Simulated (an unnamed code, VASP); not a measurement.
# Al (100) in two plane-wave programs, part 2 of 2

Aim: how closely do two programs agree when they are given the same cell, functional and k mesh? The cell is taken from a series of runs on this material, whose earlier steps may have relaxed, scaled, displaced or heated it; both programs get it as it stands.

VASP 6.6.1 and the unnamed code.

So far: The structure; the unnamed code: single point, PBE, pair 1; VASP: single point, PBE, pair 1; Comparison; the unnamed code: single point, PBE, pair 2.

## 6. VASP: single point, PBE, pair 2

Level of this step: PBE; plane waves and PAW (Al) (VASP).

The same cell, functional, mesh and smearing now go to VASP, with its own data sets.

INCAR reads:

```
SYSTEM = Al
PREC = Accurate
ENCUT = 400
EDIFF = 1E-06
NELM = 120
ISMEAR = -1
SIGMA = 0.1
LREAL = .FALSE.
ALGO = Normal
GGA = PE
NBANDS = 20
LORBIT = 11
LWAVE = .FALSE.
LCHARG = .FALSE.
ISIF = 2
LDIPOL = .TRUE.
IDIPOL = 3
DIPOL = 0.5 0.5 0.5
LVHAR = .TRUE.
LASPH = .TRUE.
GGA_COMPAT = .FALSE.
NELMDL = -8
KPAR = 4
```

POSCAR reads:

```
Al
1.0
    2.8637824638      0.0000000000      0.0000000000
    0.0000000000      2.8637824638      0.0000000000
    0.0000000000      0.0000000000     32.1750000000
Al
8
Direct
    0.5000000000      0.5000000000      0.2797202797
    0.0000000000      0.0000000000      0.3426573427
    0.5000000000      0.5000000000      0.4055944056
    0.0000000000      0.0000000000      0.4685314685
    0.5000000000      0.5000000000      0.5314685315
    0.0000000000      0.0000000000      0.5944055944
    0.5000000000      0.5000000000      0.6573426573
    0.0000000000      0.0000000000      0.7202797203
```

KPOINTS reads:

```
Automatic mesh
0
Gamma
14 14 1
0 0 0
```

PAW data sets: Al (PBE family, release 64).

Command:

```
$ mpirun -np 4 vasp_std
```

Numbers of over 12 decimals in the logs are rounded to 6 here.

Log:

```text
[banner, memory and clock lines left out]
running    4 mpi-ranks, on    1 nodes
[...]
LDA part: xc-table for (Slater+PW92), standard interpolation
 POSCAR, INCAR and KPOINTS ok, starting setup
[...]
entering main loop
       N       E                     dE             d eps       ncg     rms          rms(c)
DAV:   1     0.511515910430E+02    0.51152E+02   -0.68817E+03  1440   0.721E+02
DAV:   2    -0.259966236377E+02   -0.77148E+02   -0.74296E+02  1960   0.127E+02
DAV:   3    -0.297609175386E+02   -0.37643E+01   -0.36020E+01  1964   0.263E+01
DAV:   4    -0.299134090753E+02   -0.15249E+00   -0.15122E+00  2392   0.631E+00
[...]
DAV:  26    -0.290485288460E+02   -0.20950E-05   -0.73420E-08  1120   0.102E-03    0.266E-04
DAV:  27    -0.290485302177E+02   -0.13717E-05   -0.37389E-08  1024   0.764E-04    0.130E-03
DAV:  28    -0.290485305774E+02   -0.35971E-06   -0.14150E-08  1000   0.496E-04
   1 F= -.29048531E+02 E0= -.28992803E+02  d E =-.111454E+00
```

From OUTCAR (step 6):

```text
  Total       -1.7528050     -1.7528050     -0.2545180      0.0000000      0.0000000      0.0000000
  in kB      -10.6425471    -10.6425471     -1.5453628      0.0000000      0.0000000      0.0000000
  external PRESSURE =      -7.6101524 kB  Pullay stress =       0.0000000 kB

 POSITION                                       TOTAL-FORCE (eV/Angst)
 -----------------------------------------------------------------------------------
      1.43189      1.43189      9.00000         0.000000      0.000000     -0.053117
      0.00000      0.00000     11.02500        -0.000000      0.000000      0.051648
      1.43189      1.43189     13.05000        -0.000000      0.000000      0.053448
      0.00000      0.00000     15.07500        -0.000000     -0.000000      0.068344
      1.43189      1.43189     17.10000        -0.000000      0.000000     -0.068344
      0.00000      0.00000     19.12500        -0.000000      0.000000     -0.053448
      1.43189      1.43189     21.15000        -0.000000     -0.000000     -0.051648
      0.00000      0.00000     23.17500         0.000000      0.000000      0.053117
 -----------------------------------------------------------------------------------
    total drift:                               -0.000000     -0.000000      0.000000

  FREE ENERGIE OF THE ION-ELECTRON SYSTEM (eV)
  ---------------------------------------------------
  free  energy   TOTEN  =       -29.0485305774 eV

  energy  without entropy=      -28.9370762042  energy(sigma->0) =      -28.99280339

[... 3 further parts left out ...]
[key lines of the parts left out:]
E-fermi :   1.9097
```

## 7. Differences

Compared:

| quantity | unnamed code | VASP | difference |
| --- | --- | --- | --- |
| work function, lower of the two faces (eV) | 4.26 | 4.26 | 0.00 |
| work function, higher of the two faces (eV) | 4.26 | 4.26 | 0.00 |

Where the cell holds vacuum, a pressure given here is an average over it and none of the material.

## 8. The unnamed code: single point, PBE, pair 3

With cell and atoms fixed, the geometry can't cause a difference; cores, projectors, grids and the points listed under the comparison can. This pair takes another cell of the material, with 10 atoms against 8 for the pair before.

The cell is taken from a series of runs on this material, whose earlier steps may have relaxed, scaled, displaced or heated it; both programs get it as it stands.

input.yaml reads:

```yaml
crystal:
  lattice:
    - [2.8637824638, 0.0, 0.0]
    - [0.0, 2.8637824638, 0.0]
    - [0.0, 0.0, 36.225]
  atoms:
    - { symbol: Al, position: [0.5, 0.5, 0.248447205] }
    - { symbol: Al, position: [0.0, 0.0, 0.3043478261] }
    - { symbol: Al, position: [0.5, 0.5, 0.3602484472] }
    - { symbol: Al, position: [0.0, 0.0, 0.4161490683] }
    - { symbol: Al, position: [0.5, 0.5, 0.4720496894] }
    - { symbol: Al, position: [0.0, 0.0, 0.5279503106] }
    - { symbol: Al, position: [0.5, 0.5, 0.5838509317] }
    - { symbol: Al, position: [0.0, 0.0, 0.6397515528] }
    - { symbol: Al, position: [0.5, 0.5, 0.6956521739] }
    - { symbol: Al, position: [0.0, 0.0, 0.751552795] }
kpoints:
  mp_grid: { grid: [14, 14, 1] }
hamiltonian:
  xc: pbe
scf:
  occupations: { method: fermi_dirac, width: 0.1 }
  convergence: { dr2_threshold: 1.0e-09 }
efield:
  axis: 3
  dipole_correction: true
  ramp_position: 0.97
  ramp_width: 0.06
output:
  write_potential: true
  write_density: true
  volumetric_format: npy
```

Command:

```
$ dft run input.yaml --threads 2 --pin off --max-ram 3072MiB --backend cpu --events-out ev --progress --plain --runs-dir out
```

Log:

```text
[...]
Crystal: 10 atoms, lattice volume = 297.090 Å³
Basis set: ecut = 420 eV, 5805 PW (Γ)
Bands: 25, of which v1, the nominal top of the filled ones, is band 15 counted from 1 (14 counted from 0)
Symmetry: 8 space group operations
k-points: 36 of 196
[...]
k-point 0: bands = [... 11 lower, 2.2425, 3.7684, 5.1780, 6.1876, 6.8450, 7.0285, 7.8537, 8.0952, ... 6 higher]
  k-point 1: bands = [... 11 lower, 2.3281, 3.8513, 5.2589, 6.1653, 6.2675, 6.4044, 6.7517, 6.9599, ... 6 higher]
  k-point 2: bands = [... 11 lower, 2.5763, 4.0280, 4.2085, 4.5075, 4.7574, 5.3288, 5.5613, 6.0249, ... 6 higher]
  k-point 35: bands = [... 11 lower, 1.2689, 1.5516, 1.5516, 1.6630, 1.6630, 2.2088, 2.2088, 2.3777, ... 6 higher]
[key lines of the parts left out:]
SCF converged after 7 iterations
Free energy (F): -5374.088268 eV
Fermi energy:    2.532695 eV
Dipole field:    D = -0.000000 V/Å  (p = -0.000000 e·Å, saw-weighted, corrected)
Work function:   Φ+ = 4.2994 eV   Φ− = 4.2994 eV
```

Wall time 38 s (2 threads of AMD EPYC 7R43 (Zen 3), shared host).

## 9. VASP: single point, PBE, pair 3

The same cell, functional, mesh and smearing now go to VASP, with its own data sets.

INCAR, as its differences from that of step 6:

```diff
@@ -10,3 +10,3 @@
 GGA = PE
-NBANDS = 20
+NBANDS = 25
 LORBIT = 11
```

POSCAR reads:

```
Al
1.0
    2.8637824638      0.0000000000      0.0000000000
    0.0000000000      2.8637824638      0.0000000000
    0.0000000000      0.0000000000     36.2250000000
Al
10
Direct
    0.5000000000      0.5000000000      0.2484472050
    1.0000000000      0.0000000000      0.3043478261
    0.5000000000      0.5000000000      0.3602484472
    1.0000000000      0.0000000000      0.4161490683
    0.5000000000      0.5000000000      0.4720496894
    1.0000000000      0.0000000000      0.5279503106
    0.5000000000      0.5000000000      0.5838509317
    1.0000000000      0.0000000000      0.6397515528
    0.5000000000      0.5000000000      0.6956521739
    1.0000000000      0.0000000000      0.7515527950
```

KPOINTS is that of step 6.

Command:

```
$ mpirun -np 4 vasp_std
```

Log:

```text
[banner, memory and clock lines left out]
running    4 mpi-ranks, on    1 nodes
[...]
LDA part: xc-table for (Slater+PW92), standard interpolation
 POSCAR, INCAR and KPOINTS ok, starting setup
[...]
entering main loop
       N       E                     dE             d eps       ncg     rms          rms(c)
DAV:   1     0.591249118991E+02    0.59125E+02   -0.84162E+03  1808   0.727E+02
DAV:   2    -0.326791548944E+02   -0.91804E+02   -0.83898E+02  2302   0.130E+02
DAV:   3    -0.372997730660E+02   -0.46206E+01   -0.44358E+01  2692   0.273E+01
DAV:   4    -0.374562652656E+02   -0.15649E+00   -0.15586E+00  2824   0.580E+00
[...]
DAV:  27    -0.365213119151E+02   -0.11053E-05   -0.23537E-08  1377   0.582E-04    0.465E-04
DAV:  28    -0.365213131815E+02   -0.12664E-05   -0.55268E-08  1314   0.625E-04    0.487E-04
DAV:  29    -0.365213133337E+02   -0.15217E-06   -0.77508E-09  1259   0.343E-04
   1 F= -.36521313E+02 E0= -.36442777E+02  d E =-.157072E+00
```

From OUTCAR (step 9):

```text
  Total       -2.0527009     -2.0527009      0.0301818      0.0000000      0.0000000      0.0000000
  in kB      -11.0700046    -11.0700046      0.1627675      0.0000000      0.0000000      0.0000000
  external PRESSURE =      -7.3257472 kB  Pullay stress =       0.0000000 kB

 POSITION                                       TOTAL-FORCE (eV/Angst)
 -----------------------------------------------------------------------------------
      1.43189      1.43189      9.00000        -0.000000      0.000000     -0.072954
      0.00000      0.00000     11.02500        -0.000000      0.000000      0.024845
      1.43189      1.43189     13.05000         0.000000      0.000000      0.074869
      0.00000      0.00000     15.07500         0.000000      0.000000      0.042732
      1.43189      1.43189     17.10000        -0.000000      0.000000     -0.047164
      0.00000      0.00000     19.12500         0.000000      0.000000      0.047164
      1.43189      1.43189     21.15000         0.000000      0.000000     -0.042732
      0.00000      0.00000     23.17500         0.000000      0.000000     -0.074869
      1.43189      1.43189     25.20000         0.000000      0.000000     -0.024845
      0.00000      0.00000     27.22500         0.000000      0.000000      0.072954
 -----------------------------------------------------------------------------------
    total drift:                                0.000000     -0.000000     -0.000000

  FREE ENERGIE OF THE ION-ELECTRON SYSTEM (eV)
  ---------------------------------------------------
  free  energy   TOTEN  =       -36.5213133337 eV

  energy  without entropy=      -36.3642411688  energy(sigma->0) =      -36.44277725

[... 3 further parts left out ...]
[key lines of the parts left out:]
E-fermi :   2.5646
```

## 10. Side by side

Compared:

| quantity | unnamed code | VASP | difference |
| --- | --- | --- | --- |
| work function, lower of the two faces (eV) | 4.30 | 4.30 | 0.00 |
| work function, higher of the two faces (eV) | 4.30 | 4.30 | 0.00 |

Where the cell holds vacuum, a pressure given here is an average over it and none of the material.

## 11. Results

```
difference in work function, lower of the two faces (single point, PBE, pair 1) : -0.0029 eV
difference in work function, lower of the two faces (single point, PBE, pair 2) : -0.0033 eV
difference in work function, lower of the two faces (single point, PBE, pair 3) : -0.0020 eV
```

In words: The difference in work function, lower of the two faces is -0.0029 eV (single point, PBE, pair 1). 1 further pair of this series is not shown here. How closely two codes agree says nothing of how well the functional describes the real material.

[Lines on the potential files, build, host, timing and source positions are cut from VASP's logs without a mark.]

[Logs are printed without paths, hosts, clocks, repeated set-up lines and the standing remarks that a program may print on its own settings, such as how far it seeks lower states.]

[Hosts, paths, dates, database ids (printed as entryN), source tags and the programs' standing remarks are cut or masked in the printed files.]

[VASP runs that did not converge can be left out without a line of their own.]
